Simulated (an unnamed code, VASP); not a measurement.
## Ga2BiAs (alpha-NaFeO2 type (invented)): VASP beside the unnamed code

One calculation is typed for both programs; each brings its own data sets. How far apart do they land? The cell is generated by rule, not measured, and may not be a known phase. The cell is taken from a series of runs on this material, whose earlier steps may have relaxed, scaled, displaced or heated it; both programs get it as it stands.

Main program and level: unnamed code; plane waves, with VASP 6.6.1 beside it; PBEsol.

## 1. Set-up

The structure is trigonal, space group R-3m (No. 166). Conventional cell: a = 3.917 Å, b = 3.917 Å, c = 19.191 Å, α = 90.00°, β = 90.00°, γ = 120.00°. Nearest to As lie 6 Ga at 2.77 Å. Bi has 6 Ga at 2.77 Å nearest. Ga has 3 Bi at 2.77 Å and 3 As at 2.77 Å nearest. Farther neighbours are not listed.

As a file:

```xyz
4
Lattice="1.9587 1.1308 6.3970 -1.9587 1.1308 6.3970 0.0000 -2.2617 6.3970" Properties=species:S:1:pos:R:3 pbc="T T T"
As    1.9587    1.1308    6.3970
Bi    0.0000    0.0000    9.5956
Ga    0.0000    0.0000    4.7978
Ga    0.0000    0.0000   14.3933
```

## 2. VASP: single point, PBEsol

A single point takes one fixed geometry, so differences don't come from the geometry; what else differs is listed under the comparison.

Lines of VASP's logs that name or quote its potential files are left out.

File INCAR:

```
PREC = Accurate
ENCUT = 520
EDIFF = 1E-7
ISMEAR = 0
SIGMA = 0.1
LREAL = False
LASPH = True
NELM = 60
ALGO = Normal
ISIF = 2
LWAVE = False
LCHARG = False
GGA = PS
NBANDS = 31
```

File POSCAR:

```
Ga2BiAs
1.0
    1.9586860000      1.1308480000      6.3970410000
   -1.9586860000      1.1308480000      6.3970410000
    0.0000000000     -2.2616960000      6.3970410000
As Bi Ga
1 1 2
Direct
    1.0000000000      0.0000000000      0.0000000000
    0.5000000000      0.5000000000      0.5000000000
    0.2500000000      0.2500000000      0.2500000000
    0.7500000000      0.7500000000      0.7500000000
```

File KPOINTS:

```
regular mesh
0
Gamma
  6 6 6
```

The projector-augmented-wave data sets are As, Bi_d and Ga_d (PBE family, release 64).

The run is started by

```
$ mpirun -np 1 vasp_std > vasp.out
```

Numbers of over 12 decimals in the logs are rounded to 6 here.

Output:

```text
[banner, memory and clock lines left out]
POSCAR found type information on POSCAR AsBiGa
 POSCAR found :  3 types and       4 ions
|                                                                             |
|                                                                             |
|     You enforced a specific xc type in the INCAR file but a different       |
|     [... a line on the potential file left out ...]
|     I HOPE YOU KNOW WHAT YOU ARE DOING!                                     |
|                                                                             |

 LDA part: xc-table for (Slater+PW92), standard interpolation
 POSCAR, INCAR and KPOINTS ok, starting setup
 FFT: planning ... GRIDC
 FFT: planning ... GRID_SOFT
 FFT: planning ... GRID
 WAVECAR not read
 entering main loop
N       E                     dE             d eps       ncg     rms          rms(c)
DAV:   1     0.389427671669E+03    0.38943E+03   -0.22963E+04  2013   0.236E+03
DAV:   2     0.304932013196E+02   -0.35893E+03   -0.34777E+03  2040   0.526E+02
DAV:   3    -0.139880310342E+02   -0.44481E+02   -0.43374E+02  2329   0.158E+02
DAV:   4    -0.157007219444E+02   -0.17127E+01   -0.17052E+01  2436   0.330E+01
DAV:   5    -0.157689446221E+02   -0.68223E-01   -0.68209E-01  2906   0.625E+00    0.265E+00
DAV:   6    -0.156052085830E+02    0.16374E+00   -0.50635E-01  2678   0.759E+00    0.145E+00
DAV:   7    -0.155954858238E+02    0.97228E-02   -0.72251E-02  2507   0.168E+00    0.693E-01
DAV:   8    -0.155915333815E+02    0.39524E-02   -0.96969E-03  2964   0.614E-01    0.130E-01
DAV:   9    -0.155913241339E+02    0.20925E-03   -0.10748E-03  2756   0.166E-01    0.525E-02
DAV:  10    -0.155913221118E+02    0.20221E-05   -0.18931E-04  2501   0.142E-01    0.143E-02
DAV:  11    -0.155913218250E+02    0.28678E-06   -0.29069E-05  2589   0.568E-02    0.760E-03
DAV:  12    -0.155913209340E+02    0.89103E-06   -0.28323E-06  2715   0.108E-02    0.139E-03
DAV:  13    -0.155913209263E+02    0.76616E-08   -0.23183E-07  2009   0.444E-03
   1 F= -.15591321E+02 E0= -.15585879E+02  d E =-.108848E-01
```

From OUTCAR (step 2):

```text
 ion  position               nearest neighbor table
   1  0.000  0.000  0.000-   4 2.77   4 2.77   3 2.77   3 2.77   4 2.77   3 2.77
   2  0.500  0.500  0.500-   3 2.77   3 2.77   4 2.77   4 2.77   3 2.77   4 2.77
   3  0.250  0.250  0.250-   1 2.77   1 2.77   2 2.77   2 2.77   1 2.77   2 2.77
   4  0.750  0.750  0.750-   2 2.77   2 2.77   1 2.77   1 2.77   2 2.77   1 2.77

----------------------------------------------------------------------------------------

  volume of cell :      85.0158

  direct lattice vectors                    reciprocal lattice vectors
     1.958686000  1.130848000  6.397041000     0.255273178  0.147382024  0.052107425
    -1.958686000  1.130848000  6.397041000    -0.255273178  0.147382024  0.052107425
     0.000000000 -2.261696000  6.397041000     0.000000000 -0.294764047  0.052107425

 Following reciprocal coordinates:
            Coordinates               Weight
  0.000000  0.000000  0.000000      1.000000
  0.166667 -0.000000  0.000000      6.000000
  0.333333 -0.000000  0.000000      6.000000
  0.500000 -0.000000  0.000000      3.000000
  0.166667  0.166667  0.000000      6.000000
  0.333333  0.166667  0.000000     12.000000
  0.500000  0.166667  0.000000     12.000000
 -0.333333  0.166667 -0.000000     12.000000
 -0.166667  0.166667  0.000000      6.000000
  0.333333  0.333333  0.000000      6.000000
  0.500000  0.333333 -0.000000     12.000000
 -0.333333  0.333333  0.000000      6.000000
  0.500000  0.500000  0.000000      3.000000
  0.166667  0.166667  0.166667      2.000000
  0.333333  0.166667  0.166667      6.000000
  0.500000  0.166667  0.166667      6.000000
 -0.333333  0.166667  0.166667      6.000000
 -0.166667  0.166667  0.166667      6.000000
  0.333333  0.333333  0.166667      6.000000
  0.500000  0.333333  0.166667     12.000000
 -0.333333  0.333333  0.166667     12.000000
[...]
6      -8.5185      2.00000
      7      -8.4187      2.00000
      8      -8.4062      2.00000
      9      -8.3780      2.00000
     10      -8.3736      2.00000
     11      -8.3685      2.00000
     12      -8.3537      2.00000
     13      -8.3508      2.00000
     14      -8.3455      2.00000
     15      -8.3387      2.00000
     16      -5.7354      2.00000
     17      -3.7187      2.00000
     18       0.1482      2.00000
     19       0.7256      2.00000
     20       1.8784      2.00000
     21       4.6525      2.00000
     22       5.8287      2.00000
     23       6.0152      2.00000
     24       6.4876      1.70049
     25       8.4296      0.00000
     26       9.9204      0.00000
     27      11.1268      0.00000
     28      11.4906      0.00000
     29      12.5442      0.00000
     30      13.2980      0.00000
     31      13.3409      0.00000

 k-point    19 :       0.3333    0.3333    0.1667
  band No.  band energies     occupation
      1     -16.3521      2.00000
      2     -16.3399      2.00000
      3     -16.2858      2.00000
      4     -16.2781      2.00000
      5     -16.2741      2.00000
      6      -8.4593      2.00000
      7      -8.4087      2.00000
      8      -8.3862      2.00000
      9      -8.3813      2.00000
     10      -8.3704      2.00000
     11      -8.3669      2.00000
     12      -8.3597      2.00000
     13      -8.3566      2.00000
     14      -8.3525      2.00000
     15      -8.3447      2.00000
     16      -6.5001      2.00000
     17      -4.7794      2.00000
     18       0.1085      2.00000
     19       2.5994      2.00000
     20       5.1054      2.00000
     21       5.3727      2.00000
     22       5.6430      2.00000
     23       6.9130      0.00000
     24       7.1583      0.00000
     25       9.0629      0.00000
     26      10.5696      0.00000
     27      10.6826      0.00000
     28      11.5916      0.00000
     29      11.8920      0.00000
     30      12.6890      0.00000
     31      13.1992      0.00000

 k-point    20 :       0.5000    0.3333    0.1667
  band No.  band energies     occupation
      1     -16.3552      2.00000
      2     -16.3348      2.00000
      3     -16.2863      2.00000
      4     -16.2768      2.00000
      5     -16.2578      2.00000
      6      -8.4916      2.00000
      7      -8.4403      2.00000
      8      -8.3930      2.00000
      9      -8.3795      2.00000
     10      -8.3705      2.00000
     11      -8.3689      2.00000
     12      -8.3545      2.00000
     13      -8.3508      2.00000
     14      -8.3479      2.00000
     15      -8.3435      2.00000
     16      -5.7795      2.00000
     17      -4.4216      2.00000
     18       0.4826      2.00000
     19       1.3137      2.00000
     20       3.3668      2.00000
     21       4.3405      2.00000
     22       5.3033      2.00000
     23       5.5069      2.00000
     24       7.0362      0.00000
     25       7.6459      0.00000
     26      10.8233      0.00000
     27      11.5561      0.00000
     28      12.0468      0.00000
     29      12.4163      0.00000
     30      12.5514      0.00000
     31      13.1271      0.00000

 k-point    21 :      -0.3333    0.3333    0.1667
  band No.  band energies     occupation
      1     -16.3587      2.00000
      2     -16.3327      2.00000
      3     -16.2903      2.00000
      4     -16.2617      2.00000
      5     -16.2487      2.00000
      6      -8.5218      2.00000
      7      -8.4589      2.00000
      8      -8.4058      2.00000
      9      -8.3792      2.00000
     10      -8.3730      2.00000
     11      -8.3675      2.00000
     12      -8.3538      2.00000
     13      -8.3463      2.00000
     14      -8.3418      2.00000
     15      -8.3390      2.00000
     16      -4.7152      2.00000
     17      -3.8841      2.00000
     18      -0.6623      2.00000
     19       0.6372      2.00000
     20       3.1483      2.00000
     21       3.6869      2.00000
     22       3.8731      2.00000
     23       4.6303      2.00000
     24       6.2837      1.99991
     25       7.7394      0.00000
     26      10.2628      0.00000
     27      11.4547      0.00000
     28      12.4155      0.00000
     29      13.1026      0.00000
     30      14.1767      0.00000
     31      14.5477      0.00000

 [... further k-points ...]

------------------------ aborting loop because EDIFF is reached ----------------------------------------

  FORCE on cell =-STRESS in cart. coord.  units (eV):
  Direction    XX          YY          ZZ          XY          YZ          ZX
  --------------------------------------------------------------------------------------
  augment   373.28033   373.28038   373.26172    -0.00000    -0.00000    -0.00000
  -------------------------------------------------------------------------------------
  Total        1.9615936      1.9615940      2.0620571      0.0000000     -0.0000000      0.0000000
  in kB       36.9675084     36.9675157     38.8608080      0.0000000     -0.0000000      0.0000000
  external PRESSURE =      37.5986107 kB  Pullay stress =       0.0000000 kB

 VOLUME and BASIS-vectors are now :
 -----------------------------------------------------------------------------
  energy-cutoff  :      520.00
  volume of cell :       85.02
      direct lattice vectors                 reciprocal lattice vectors
     1.958686000  1.130848000  6.397041000     0.255273178  0.147382024  0.052107425
    -1.958686000  1.130848000  6.397041000    -0.255273178  0.147382024  0.052107425
     0.000000000 -2.261696000  6.397041000     0.000000000 -0.294764047  0.052107425

 POSITION                                       TOTAL-FORCE (eV/Angst)
 -----------------------------------------------------------------------------------
      0.00000      0.00000      0.00000         0.000000      0.000000     -0.000000
      0.00000      0.00000      9.59556         0.000000      0.000000     -0.000000
      0.00000      0.00000      4.79778         0.000000     -0.000000      1.743307
      0.00000      0.00000     14.39334         0.000000      0.000000     -1.743307
 -----------------------------------------------------------------------------------
    total drift:                                0.000000      0.000000     -0.000000

  FREE ENERGIE OF THE ION-ELECTRON SYSTEM (eV)
  ---------------------------------------------------
  free  energy   TOTEN  =       -15.5913209263 eV

  energy  without entropy=      -15.5804361486  energy(sigma->0) =      -15.58587854

[... 3 further parts left out ...]
```

The run ends at a pressure of 3.76 GPa, with forces up to 1.7 eV/Å.

## 3. The unnamed code: single point, PBEsol

The unnamed code runs on its default PAW (the set named soft_2) files.

The same cell, functional, mesh and smearing now go to the unnamed code, which takes its cutoff from its data sets.

File input.yaml:

```yaml
crystal:
  lattice:
    - [1.958686, 1.130848, 6.397041]
    - [-1.958686, 1.130848, 6.397041]
    - [0.0, -2.261696, 6.397041]
  atoms:
    - { symbol: As, position: [1.0, 0.0, 0.0] }
    - { symbol: Bi, position: [0.5, 0.5, 0.5] }
    - { symbol: Ga, position: [0.25, 0.25, 0.25] }
    - { symbol: Ga, position: [0.75, 0.75, 0.75] }
kpoints:
  mp_grid: { grid: [6, 6, 6] }
hamiltonian:
  xc: pbesol
scf:
  occupations: { method: gaussian, width: 0.1 }
output:
  forces: true
  stress: true
  eigenvalues: true
```

The run is started by

```
$ dft run input.yaml --threads 2 --pin off --max-ram 5120MiB --backend cpu --events-out ev --progress --plain --runs-dir out
```

Output:

```text
basis.fft_grid_basis auto: the FFT boxes are laid along the combinations [[1, 0, -1], [0, 1, -1], [0, 0, 1]] of the cell's own vectors, 3.917, 3.917 and 6.785 Å long. The dense box has 27×27×48 points. Along the cell's own vectors, as sized, it would have 48×48×48, 3.16 times as many. Of the 12 symmetry operations that the crystal satisfies within crystal.symmetry.tolerance (time reversal apart; of a slab, those that [...]
Engine: dft, aarch64-unknown-linux-gnu
Pseudopotentials: kind: paw
Pseudopotential: As, paw, valence charge 15, recommended cutoff 420 eV (normal), As.paw
Pseudopotential: Bi, paw, valence charge 15, recommended cutoff 420 eV (normal), Bi.paw
Pseudopotential: Ga, paw, valence charge 13, recommended cutoff 420 eV (normal), Ga.paw
Functional definition: PBEsol
  exchange = pbesol_x
  correlation = pbesol_c
Crystal: 4 atoms, lattice volume = 85.016 Å³
Basis set: ecut = 420 eV, 1701 PW (Γ), FFT grids on a1−a3, a2−a3, a3, exchange–correlation on 54×54×96 points (8 copies of the dense FFT grid, shifted against one another)
Bands: 34, of which v1, the nominal top of the filled ones, is band 28 counted from 1 (27 counted from 0)
Symmetry: 12 space group operations
Space group: R-3m (ITA 166), of the structure as read, at distance tolerance 4.4e-5 Å
k-points: 32 of 216
Non-local potential: As, projectors of the file, l = 0: 2, l = 1: 2, l = 2: 3, l = 3: 1
Non-local potential: Bi, projectors of the file, l = 0: 2, l = 1: 2, l = 2: 2, l = 3: 2
Non-local potential: Ga, projectors of the file, l = 0: 2, l = 1: 2, l = 2: 3, l = 3: 1
PAW form: soft (Blöchl's): semilocal exchange-correlation on the pseudo side does not see the compensation charge
PAW frozen core: As, regenerated for the run's functional, and the local potential with it (the file was generated under x = pbe(κ = 0.804, μ = 0.219515), c = pbe(β = 0.066725))
PAW frozen core: Bi, regenerated for the run's functional, and the local potential with it (the file was generated under x = pbe(κ = 0.804, μ = 0.219515), c = pbe(β = 0.066725))
PAW frozen core: Ga, regenerated for the run's functional, and the local potential with it (the file was generated under x = pbe(κ = 0.804, μ = 0.219515), c = pbe(β = 0.066725))
PAW one-centre angular grid: As, 590 points (default); XC on 64 Gauss nodes
PAW one-centre angular grid: Bi, 590 points (default); XC on 64 Gauss nodes
PAW one-centre angular grid: Ga, 590 points (default); XC on 64 Gauss nodes
Initial density: superposition of atomic densities (neutral atoms: chi_scale 0, normalization atom), corrected by the library's trained network
Initial wavefunctions: pseudopotential atomic-orbital guess
Functional: x = pbesol(κ = 0.804, μ = 0.123457), c = pbesol(β = 0.046)
SCF iter   1: F=—  HF=-24540.910263 eV  |F-HF|=—  |Δ(HF+E_count)|=         —  Δρ=3.32e-3  dr2=8.23e-3  ethr=1.77e-3  ⟨swp⟩=5.8  Hψ=4666  notcnv=0
preconditioner: auto → Kerker (q_TF=auto, 2.545 Å⁻¹)  [metal: Δε(μ)=0.028 eV  Ē_g=16.874 eV  σ=0.100 eV  W_gap=0.16  n_scr=28 (ndim 8)  ℏωp=27.3 eV  f_vac=0.000  D(μ)=2.13/eV (n_scr^D=16)]
SCF iter   2: F=—  HF=-24540.907731 eV  |F-HF|=—  |Δ(HF+E_count)|=   2.53e-3  Δρ=1.54e-3  dr2=2.72e-3  ethr=1.47e-5  ⟨swp⟩=2.8  Hψ=2404  notcnv=0
SCF iter   3: F=—  HF=-24540.907296 eV  |F-HF|=—  |Δ(HF+E_count)|=   4.35e-4  Δρ=8.26e-4  dr2=6.73e-4  ethr=4.86e-6  ⟨swp⟩=3.0  Hψ=1808  notcnv=0
SCF iter   4: F=—  HF=-24540.907141 eV  |F-HF|=—  |Δ(HF+E_count)|=   1.55e-4  Δρ=2.74e-4  dr2=7.51e-5  ethr=1.20e-6  ⟨swp⟩=2.0  Hψ=1608  notcnv=0
SCF iter   5: F=—  HF=-24540.907140 eV  |F-HF|=—  |Δ(HF+E_count)|=   8.70e-7  Δρ=9.68e-5  dr2=1.60e-5  ethr=1.34e-7  ⟨swp⟩=2.0  Hψ=1940  notcnv=0
SCF iter   6: F=—  HF=-24540.907137 eV  |F-HF|=—  |Δ(HF+E_count)|=   3.03e-6  Δρ=3.23e-5  dr2=1.13e-6  ethr=2.86e-8  ⟨swp⟩=2.0  Hψ=1939  notcnv=0
SCF iter   7: F=—  HF=-24540.907137 eV  |F-HF|=—  |Δ(HF+E_count)|=   1.23e-7  Δρ=1.05e-5  dr2=1.29e-7  ethr=2.03e-9  ⟨swp⟩=2.0  Hψ=1934  notcnv=0
SCF iter   8: F=-24540.907137 eV  HF=-24540.907137 eV  |F-HF|=2.65e-9  |Δ(HF+E_count)|=   3.94e-9  Δρ=1.84e-6  dr2=5.24e-9  ethr=1.79e-10  ⟨swp⟩=8.4  Hψ=4762  notcnv=0
SCF 1 converged in 8 iterations: F = -24540.907137 eV  dr2 = 5.24e-9
  greatest PAW one-centre occupation: 0.999 electrons in one spin orbital (limit 2), on the As atom at site 0 (counted from 0), in its partial waves of l = 2
SCF converged after 8 iterations
Free energy (F): -24540.907137 eV
Harris-Foulkes:  -24540.907137 eV  (|F-HF|=2.65e-9)
Internal energy: -24540.896268 eV  (E = F + TS)
E sigma→0 (E₀):  -24540.901702 eV
Entropy (-TS):   -0.010870 eV (-2.717 meV/atom)
Fermi energy:    11.145612 eV
--- Per-component energies (eV) ---
  E_band       = -344.892953
  E_kinetic    = 639.763643
  E_local      = -6606.584540  (includes V_loc(G=0)·N_el)
  E_nonlocal   = 741.583692
  E_hartree    = 3046.587973
  E_xc         = -367.827920
  E_vxc        = -341.864239  (∫ρ·V_xc dr)
  E_paw        = -16197.233256  (= ΣΔE_a)
  E_vpaw       = -870.969101  (= ΣTr[D̂ρ^β])
  E_aug_tail   = -0.000703  (compensation charges beyond the density's cutoff)
  E_ewald      = -5799.967295
  E_core_change = 2.782137  (= ΣΔE_core)
  E_smearing   = -0.010870  (= −TS)
  E_closure    = 0.000000  (closes the sum)
  Σ components = -24540.907137   (vs F -24540.907137, Δ=0.00e0)
--- Forces (eV/Å), atoms counted from 1 ---
  atom   1  As     0.00000000     0.00000000    -0.00000000
  atom   2  Bi     0.00000000    -0.00000000     0.00000000
  atom   3  Ga    -0.00000000    -0.00000000     1.74659393
  atom   4  Ga    -0.00000000     0.00000000    -1.74659393
  max |Σ_I F_I| component: 4.63e-18 eV/Å
--- Stress (GPa, compression-positive) ---
        3.609053      -0.000000       0.000000
       -0.000000       3.609053      -0.000000
        0.000000      -0.000000       3.801930
  P = ⅓ Tr σ = 3.6733 GPa (36.733 kbar)
--- Band table (eV; the first three rows and the last of 32) ---
  k-point 0: bands = [... 24 lower, 11.0232, 11.0232, 11.1489, 11.7957, 11.7957, 13.5721, 13.7009, 13.7009, ... 2 higher]
  k-point 1: bands = [... 24 lower, 8.8079, 10.5018, 10.8661, 10.8729, 12.1283, 13.4943, 15.0361, 15.0508, ... 2 higher]
  k-point 2: bands = [... 24 lower, 6.6367, 9.7316, 9.9048, 10.0859, 11.0517, 11.6379, 16.0801, 16.5888, ... 2 higher]
  k-point 31: bands = [... 24 lower, 10.9899, 10.9899, 11.5781, 11.5781, 13.2852, 13.4056, 15.2953, 15.2953, ... 2 higher]
```

The job ended after 3.4 s (2 threads of Arm Neoverse V2, shared host; peak memory 0.41 GiB).

The run ends at a pressure of 3.67 GPa, with forces up to 1.7 eV/Å.

## 4. Comparison

Known differences besides the potentials themselves: the data sets hold 56 valence electrons in the unnamed code (on its default PAW (the set named soft_2) files) and 46 in VASP; the cutoff is 420 eV in the unnamed code and 520 eV in VASP; the unnamed code makes its cores anew for this functional, VASP keeps those of its PBE data sets. Total energies have different zeros and are not compared.

Compared:

```csv
quantity,unnamed code,VASP,difference
pressure (GPa),3.67,3.76,-0.09
```

Forces (eV/Å; atoms numbered as in POSCAR):

```csv
atom,"unnamed code x, y, z","VASP x, y, z"
As1,"0.000, 0.000, 0.000","0.000, 0.000, 0.000"
Bi2,"0.000, 0.000, 0.000","0.000, 0.000, 0.000"
Ga3,"0.000, 0.000, 1.747","0.000, 0.000, 1.743"
Ga4,"0.000, 0.000, -1.747","0.000, 0.000, -1.743"
```

The forces differ by 1.3 meV/Å r.m.s., which is 0.2 % of the r.m.s. force of 0.712 eV/Å (both taken over all components).

## 5. Outcome

| Quantity | Value |
| --- | --- |
| r.m.s. force difference (single point, PBEsol) | 0.19 % of the r.m.s. force |

**Reading.** The r.m.s. force difference is 0.19 % of the r.m.s. force (single point, PBEsol), within the 3 % picked in this series as the mark of a large difference. The data sets hold unlike numbers of valence electrons (56 in the unnamed code and 46 in VASP), so part of the differences may come from the potentials. Such differences can come from data sets, numerical settings and the points named under the comparisons, not from the functional's error against experiment.

[Lines on the potential files, build, host, timing and source positions are cut from VASP's logs without a mark.]

[Logs are printed without paths, hosts, clocks, repeated set-up lines and the standing remarks that a program may print on its own settings, such as how far it seeks lower states.]

[Hosts, paths, dates, database ids (printed as entryN), source tags and the programs' standing remarks are cut or masked in the printed files.]

[VASP runs that did not converge can be left out without a line of their own.]
